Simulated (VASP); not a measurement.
# NbWS4 (Pmma) in VASP: notebook

One crystal, NbWS4, is run at these levels: PBE; tasks: single point, relaxation of cell and atoms.

Program: VASP 6.6.1. These are calculated values, not measurements. Logs are shortened: lines on timing, memory, paths and dates and some standing lists are left out, and cuts for length are marked.

**1. The crystal as given**

It takes space group Pmma (No. 51, orthorhombic). The conventional cell has a = 13.416 Å, b = 3.271 Å, c = 5.682 Å, α = 90.00°, β = 90.00°, γ = 90.00°. Nb (site symmetry mm2) is surrounded by 6 S at 2.46 to 2.49 Å. W (site symmetry mm2) has 6 S at 2.42 to 2.43 Å as nearest neighbours. S (site symmetry m) has 2 W at 2.43 Å and 1 Nb at 2.49 Å as nearest neighbours. Around S (site symmetry m) lie 1 W at 2.42 Å and 2 Nb at 2.46 Å.

The cell was built by a generator and needn't be a form met in nature.

**2. Single point, PBE**

The input, INCAR:

```
SYSTEM = NbWS4
  PREC = Normal
  ENCUT = 520
  EDIFF = 1E-5
  ISMEAR = 0
  SIGMA = 0.15
  LREAL = Auto
  LASPH = .True.
  NELM = 80
  ALGO = Fast
  ISIF = 2
  LWAVE = .False.
  LCHARG = .False.
  GGA = PE
  KPAR = 4
```

The input, KPOINTS:

```
regular mesh
0
Gamma
  2 7 4
  0 0 0
```

The input, POSCAR:

```
NbWS4
1.0
   13.4164600000      0.0000000000      0.0000000000
    0.0000000000      3.2706300000      0.0000000000
    0.0000000000      0.0000000000      5.6821900000
Nb W S
2 2 8
Direct
    0.7500000000      0.0000000000      0.6715460000
    0.2500000000      0.0000000000      0.3284540000
    0.7500000000      0.5000000000      0.1625040000
    0.2500000000      0.5000000000      0.8374960000
    0.8646490000      0.0000000000      0.3276980000
    0.6353510000      0.0000000000      0.3276980000
    0.8671780000      0.5000000000      0.8382190000
    0.6328220000      0.5000000000      0.8382190000
    0.3646490000      0.0000000000      0.6723020000
    0.1353510000      0.0000000000      0.6723020000
    0.3671780000      0.5000000000      0.1617810000
    0.1328220000      0.5000000000      0.1617810000
```

Potentials or basis: VASP PAW PBE potentials, release 64 (Nb_sv, W_sv, S).

On the command line:

```sh
$ cat potpaw_PBE.64/Nb_sv/POTCAR potpaw_PBE.64/W_sv/POTCAR potpaw_PBE.64/S/POTCAR > POTCAR
$ mpirun -np 4 vasp_std > vasp.out
```

OUTCAR:

```text
SYSTEM = NbWS4
   PREC = Normal
   ENCUT = 520
   EDIFF = 1E-5
   ISMEAR = 0
   LREAL = Auto
   LASPH = .True.
   NELM = 80
   ISIF = 2
   GGA = PE

 ion  position               nearest neighbor table
   1  0.750  0.000  0.672-   7 2.46   8 2.46   7 2.46   8 2.46   5 2.49   6 2.49   3 3.23   3 3.23

   2  0.250  0.000  0.328-  11 2.46  12 2.46  11 2.46  12 2.46   9 2.49  10 2.49   4 3.23   4 3.23

   3  0.750  0.500  0.163-   7 2.42   8 2.42   5 2.43   6 2.43   5 2.43   6 2.43   1 3.23   1 3.23

   4  0.250  0.500  0.837-  11 2.42  12 2.42   9 2.43  10 2.43   9 2.43  10 2.43   2 3.23   2 3.23

   5  0.865  0.000  0.328-   3 2.43   3 2.43   1 2.49
   6  0.635  0.000  0.328-   3 2.43   3 2.43   1 2.49
   7  0.867  0.500  0.838-   3 2.42   1 2.46   1 2.46
   8  0.633  0.500  0.838-   3 2.42   1 2.46   1 2.46
   9  0.365  0.000  0.672-   4 2.43   4 2.43   2 2.49
  10  0.135  0.000  0.672-   4 2.43   4 2.43   2 2.49
  11  0.367  0.500  0.162-   4 2.42   2 2.46   2 2.46
  12  0.133  0.500  0.162-   4 2.42   2 2.46   2 2.46

  LATTYP: Found a simple orthorhombic cell.
 ALAT       =     3.2706300000
 B/A-ratio  =     1.7373380664
 C/A-ratio  =     4.1021026530

  Lattice vectors:

 A1 = (   0.0000000000,   3.2706300000,   0.0000000000)
 A2 = (   0.0000000000,   0.0000000000,   5.6821900000)
 A3 = (  13.4164600000,   0.0000000000,   0.0000000000)

Analysis of symmetry for initial positions (statically):
=====================================================================
 Subroutine PRICEL returns:
 Original cell was already a primitive cell.

 Routine SETGRP: Setting up the symmetry group for a
 simple orthorhombic supercell.

 Subroutine GETGRP returns: Found  8 space group operations
 (whereof  4 operations were pure point group operations)
 out of a pool of  8 trial point group operations.

The static configuration has the point symmetry C_2h.
 The point group associated with its full space group is D_2h.

Analysis of symmetry for dynamics (positions and initial velocities):
=====================================================================
 Subroutine PRICEL returns:
 Original cell was already a primitive cell.

[... 133 lines left out ...]
   ISIF   =      2    stress and relaxation
   ISYM   =      2    0-nonsym 1-usesym 2-fastsym
   POTIM  = 0.5000    time-step for ionic-motion
   TEBEG  =    0.0;   TEEND  =   0.0 temperature during run
   PSTRESS=    0.0 pullay stress
   NELECT =     102.0000    total number of electrons
   NUPDOWN=      -1.0000    fix difference up-down
   EMIN   =  10.00;   EMAX   =-10.00  energy-range for DOS
   EFERMI =   0.00;   METHOD = LEGACY
   ISMEAR =     0;   SIGMA  =   0.15  broadening in eV -4-tet -1-fermi 0-gaus
   EFERMI_NEDOS =   21; number of points for ismear=-14 and -15
   IALGO  =     68    algorithm
   IMIX   =      4    mixing-type and parameters
     AMIX     =   0.40;   BMIX     =  1.00
     AMIX_MAG =   1.60;   BMIX_MAG =  1.00
  volume/ion in A,a.u.               =      20.78       140.22
  Fermi-wavevector in a.u.,A,eV,Ry     =   1.215290  2.296565 20.094843  1.476929
  Thomas-Fermi vector in A             =   2.350682
   LORBIT       =      0    0 simple, 1 ext, 2 COOP (PROOUT), +10 PAW based schemes
   GGA     = PE    functional components
   LHFCALC =     F    Hartree Fock is set to
   AEXX    =    0.0000 exact exchange contribution
   IVDW    =     0    specifies the selected vdW correction
   LEPSILON=     F    determine dielectric tensor
   LRPA    =     F    only Hartree local field effects (RPA)
 non-spin polarized calculation
 RMM-DIIS sequential band-by-band and
 Gauss-broadening in eV      SIGMA  =   0.15
  energy-cutoff  :      520.00
  volume of cell :      249.34
 maximum number of plane-waves:      6744
   NGX = 49   NGY = 13   NGZ = 21

 number of electron     102.0000013 magnetization

 Free energy of the ion-electron system (eV)
  ---------------------------------------------------
  ext. energy  EPLUGINS =         0.00000000
  ---------------------------------------------------
  free energy    TOTEN  =       -90.59584213 eV

  energy without entropy =      -90.53618261  energy(sigma->0) =      -90.56601237

 E-fermi :   5.1805     XC(G=0):  -9.9172

 val. band max:        5.1273829780   @ k =   0.0000   0.4286   0.2500
 cond. band min:       5.2226458110   @ k =   0.0000   0.4286   0.0000
 fundamental gap:      0.0952628330
 Fermi energy:         5.1805495974

 k-point     1 :       0.0000    0.0000    0.0000
  band No.  band energies     occupation
      1     -68.9436      2.00000
      2     -68.9436      2.00000
      3     -49.5901      2.00000
      4     -49.5901      2.00000
      5     -33.1734      2.00000
      6     -33.1734      2.00000
[... 1525 lines left out ...]
     60       9.1820      0.00000
     61       9.4190      0.00000

------------------------ aborting loop because EDIFF is reached ----------------------------------------

  FORCE on cell =-STRESS in cart. coord.  units (eV):
  Direction    XX          YY          ZZ          XY          YZ          ZX
  --------------------------------------------------------------------------------------
  -------------------------------------------------------------------------------------
  Total       -0.1945286      0.3612391     -0.0733330      0.0000000      0.0000000      0.0000000
  in kB       -1.2499968      2.3212407     -0.4712215      0.0000000      0.0000000      0.0000000
  external PRESSURE =       0.2000075 kB  Pullay stress =       0.0000000 kB

 VOLUME and BASIS-vectors are now :
 -----------------------------------------------------------------------------
  energy-cutoff  :      520.00
  volume of cell :      249.34
      direct lattice vectors                 reciprocal lattice vectors
    13.416460000  0.000000000  0.000000000     0.074535310  0.000000000  0.000000000
     0.000000000  3.270630000  0.000000000     0.000000000  0.305751491  0.000000000
     0.000000000  0.000000000  5.682190000     0.000000000  0.000000000  0.175988483

 POSITION                                       TOTAL-FORCE (eV/Angst)
 -----------------------------------------------------------------------------------
     10.06235      0.00000      3.81585         0.000000      0.000000     -0.062464
      3.35412      0.00000      1.86634        -0.000000      0.000000      0.062464
     10.06235      1.63532      0.92338        -0.000000      0.000000     -0.013730
      3.35412      1.63532      4.75881         0.000000      0.000000      0.013730
     11.60053      0.00000      1.86204        -0.025831      0.000000      0.018629
      8.52416      0.00000      1.86204         0.025831      0.000000      0.018629
     11.63446      1.63532      4.76292        -0.029682      0.000000      0.027835
      8.49023      1.63532      4.76292         0.029682      0.000000      0.027835
      4.89230      0.00000      3.82015        -0.025831      0.000000     -0.018629
      1.81593      0.00000      3.82015         0.025831     -0.000000     -0.018629
      4.92623      1.63532      0.91927        -0.029682      0.000000     -0.027835
      1.78200      1.63532      0.91927         0.029682      0.000000     -0.027835
 -----------------------------------------------------------------------------------
    total drift:                                0.000000      0.000000     -0.000000

  FREE ENERGIE OF THE ION-ELECTRON SYSTEM (eV)
  ---------------------------------------------------
  free  energy   TOTEN  =       -90.5958421275 eV

  energy  without entropy=      -90.5361826124  energy(sigma->0) =      -90.56601237
```

OSZICAR:

```text
N       E                     dE             d eps       ncg     rms          rms(c)
DAV:   1     0.106795121473E+04    0.10680E+04   -0.53589E+04  3168   0.161E+03
DAV:   2     0.262792150086E+01   -0.10653E+04   -0.10388E+04  3776   0.503E+02
DAV:   3    -0.904894802890E+02   -0.93117E+02   -0.91494E+02  4304   0.136E+02
[... 14 lines left out ...]
RMM:  18    -0.905958021597E+02   -0.59473E-04   -0.10481E-03  4492   0.766E-02    0.999E-02
RMM:  19    -0.905958182640E+02   -0.16104E-04   -0.42595E-04  4351   0.610E-02    0.835E-02
RMM:  20    -0.905958421835E+02   -0.23919E-04   -0.31825E-04  3793   0.467E-02    0.827E-02
RMM:  21    -0.905958572482E+02   -0.15065E-04   -0.14557E-04  3422   0.356E-02    0.878E-02
RMM:  22    -0.905958418082E+02    0.15440E-04   -0.11802E-04  3644   0.342E-02    0.726E-02
RMM:  23    -0.905958421275E+02   -0.31930E-06   -0.53717E-05  2984   0.278E-02
   1 F= -.90595842E+02 E0= -.90566012E+02  d E =-.596595E-01
```

Run time: 2.2 min. Hardware: 4 MPI ranks of Intel Xeon Platinum 8488C (Sapphire Rapids), shared host; peak memory 0.34 GiB.

Results:

| Property | Result |
| --- | --- |
| Free energy | -90.5958 eV |
| Pressure | 0.0 GPa |
| Largest force | 0.062 eV/Å |
| Band gap on the k mesh | none (metal or under the smearing width) |

Forces in eV/Å, atoms in the order of the input:
```
Nb   0.000  0.000 -0.062
Nb   0.000  0.000  0.062
W    0.000  0.000 -0.014
W    0.000  0.000  0.014
S   -0.026  0.000  0.019
S    0.026  0.000  0.019
S   -0.030  0.000  0.028
S    0.030  0.000  0.028
S   -0.026  0.000 -0.019
S    0.026  0.000 -0.019
S   -0.030  0.000 -0.028
S    0.030  0.000 -0.028
```

Caveat: this functional lacks dispersion, which binds the layers, so the pressure and a relaxed spacing across them are unreliable.

**3. Relaxation of cell and atoms, PBE**

This run uses another cell than the first one, of 20.94 Å³/atom, 1.008 times its volume.

The input, INCAR:

```
SYSTEM = NbWS4
ALGO = Fast
EDIFF = 1E-5
EDIFFG = -0.03
ENCUT = 520
GGA = PE
IBRION = 2
ISIF = 3
ISMEAR = 0
ISYM = 0
KPAR = 4
LASPH = .TRUE.
LCHARG = .FALSE.
LREAL = Auto
LWAVE = .FALSE.
NELM = 80
NSW = 110
PREC = Normal
SIGMA = 0.15
```

The input, KPOINTS:

```
k-points
0
G
  2 7 4
  0 0 0
```

The input, POSCAR:

```
NbWS4
1.0
   13.5439741700      0.0707984600     -0.1370428000
    0.0172590700      3.2776352100      0.0032092200
   -0.0580408900      0.0055755000      5.6607485900
Nb W S
2 2 8
Direct
    0.7449161200      0.0599819100      0.6750388700
    0.2466752700      0.0358750200      0.3139233400
    0.7618657500      0.5149221600      0.1724497700
    0.2402698300      0.5219360800      0.8307528300
    0.8679816100      0.9494139200      0.3320277100
    0.6325621300      0.0338374500      0.2946820300
    0.8743836800      0.4395884800      0.8643688100
    0.6323649700      0.5211666100      0.8207061200
    0.3662690800      0.0061823800      0.6935999500
    0.1540484800      0.9970828700      0.6849564400
    0.3684273300      0.4988814700      0.1504133700
    0.1447558200      0.4768601300      0.1294168200
```

Potentials or basis: VASP PAW PBE potentials, release 64 (Nb_sv, W_sv, S).

On the command line:

```sh
$ cat potpaw_PBE.64/Nb_sv/POTCAR potpaw_PBE.64/W_sv/POTCAR potpaw_PBE.64/S/POTCAR > POTCAR
$ mpirun -np 4 vasp_std > vasp.out
```

Wall time 18 min (4 MPI ranks of Intel Xeon Platinum 8488C (Sapphire Rapids), shared host); peak memory 0.41 GiB.

The run converged. Its results:

| Property | Result |
| --- | --- |
| Free energy | -90.5957 eV |
| Relaxed volume | 20.98 Å³/atom |
| Relaxed cell | a = 13.544 Å, b = 3.276 Å, c = 5.682 Å, α = 89.99°, β = 92.40°, γ = 88.24° |
| Space group after relaxing (to 0.05 Å) | P-1 (No. 2) |
| Energy gained by relaxing | 304.3 meV/atom |
| Ionic steps | 23 |
| Pressure after relaxing | 0.0 GPa |
| Largest force after relaxing | 0.019 eV/Å |
| Band gap on the k mesh | none (metal or under the smearing width) |

Forces on the atoms (eV/Å):
```
Nb  -0.001 -0.009 -0.005
Nb   0.000 -0.002  0.000
W   -0.003  0.014  0.008
W    0.003 -0.009  0.000
S   -0.003 -0.008  0.000
S    0.005  0.001  0.009
S   -0.005  0.001 -0.012
S    0.006  0.004 -0.010
S   -0.014  0.012 -0.005
S    0.003 -0.009  0.015
S   -0.005  0.009 -0.001
S    0.014 -0.004  0.001
```

The path:
| step | energy change (eV) | largest force (eV/Å) | pressure (GPa) | volume (Å³) |
| --- | --- | --- | --- | --- |
| 1 | 0.0000 | 9.1606 | 6.54 | 251.26 |
| 2 | -0.1586 | 5.8134 | -11.02 | 283.60 |
| 3 | -2.6526 | 1.8301 | -5.64 | 265.42 |
| 4 | -2.6562 | 1.8110 | -5.41 | 264.97 |
| 5 | -3.1889 | 2.4189 | 5.18 | 244.56 |
| 6 | -3.2861 | 1.8036 | 1.77 | 249.95 |
| 7 | -3.5732 | 0.6660 | 0.84 | 250.03 |
| 8 | -3.5751 | 0.6314 | 0.86 | 250.03 |
| 9 | -3.6174 | 0.3598 | -1.22 | 253.40 |
| 10 | -3.6182 | 0.3450 | -1.00 | 252.99 |
| 11 | -3.6399 | 0.2992 | 0.34 | 250.83 |
| 12 | -3.6403 | 0.2641 | 0.22 | 251.06 |
| 13 | -3.6486 | 0.0967 | 0.09 | 251.30 |
| 14 | -3.6495 | 0.0824 | 0.05 | 251.39 |
| 15 | -3.6495 | 0.0920 | 0.05 | 251.40 |
| 16 | -3.6504 | 0.0536 | -0.08 | 251.64 |
| 17 | -3.6505 | 0.0476 | -0.10 | 251.70 |
| 18 | -3.6508 | 0.0385 | 0.09 | 251.40 |
| 19 | -3.6508 | 0.0319 | 0.10 | 251.45 |
| 20 | -3.6511 | 0.0337 | 0.07 | 251.62 |
| 21 | -3.6511 | 0.0385 | 0.04 | 251.68 |
| 22 | -3.6511 | 0.0406 | 0.02 | 251.66 |
| 23 | -3.6513 | 0.0189 | 0.00 | 251.76 |

Final structure:
```
Nb W S
1.0
    13.53920    0.20700   -0.28306
     0.05059    3.27548    0.00089
    -0.11901    0.00108    5.68088
Nb W S
2 2 8
Direct
  0.75240 0.00299 0.66994
  0.25337 0.00626 0.32394
  0.75238 0.50288 0.16111
  0.25337 0.50637 0.83250
  0.86589 0.98887 0.33769
  0.63883 0.01742 0.31500
  0.86846 0.48824 0.84882
  0.63637 0.51732 0.82562
  0.36697 0.99171 0.67869
  0.13979 0.02111 0.65576
  0.36938 0.49136 0.16819
  0.13731 0.52120 0.14508
```

Levels at points of the mesh, in eV from the Fermi level:
```csv
k point,band 48,band 49,band 50,band 51,band 52,band 53,band 54,band 55,band 56,band 57
"(0.00, 0.00, 0.00)",-0.97,-0.49,-0.41,0.30,0.95,2.82,2.83,2.92,2.93,2.96
"(0.50, 0.00, 0.00)",-1.16,-0.48,-0.41,0.71,0.71,2.82,2.83,2.92,2.93,2.95
"(0.00, 0.00, 0.50)",-0.99,-0.54,-0.50,-0.14,-0.09,2.29,2.54,2.55,2.61,2.87
"(0.50, 0.00, 0.50)",-1.09,-0.52,-0.48,-0.13,-0.09,2.51,2.57,2.58,2.58,2.77
```

Spin-orbit coupling is left out, which matters for the levels of W.
